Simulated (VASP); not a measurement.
Take MgSe (rock salt), against free atoms with fixed spin and no zero-point term, in VASP with PAW potentials, and its cohesive energy.

Problem. One run gives 3.00 eV/atom. Which level is it?
A. RPBE
B. PBE
C. PBE-D3(BJ)
D. LDA

Solution. A, RPBE.  The others give 3.67 (PBE-D3(BJ)), 4.00 (LDA), 3.30 (PBE).

Only levels that ran to the end are used. Left out are those held back, those with too coarse a band path, GW runs whose mesh misses a band edge, hybrids' fits of cells that aren't cubic and levels without matching references; a question may draw on a part of the rest.
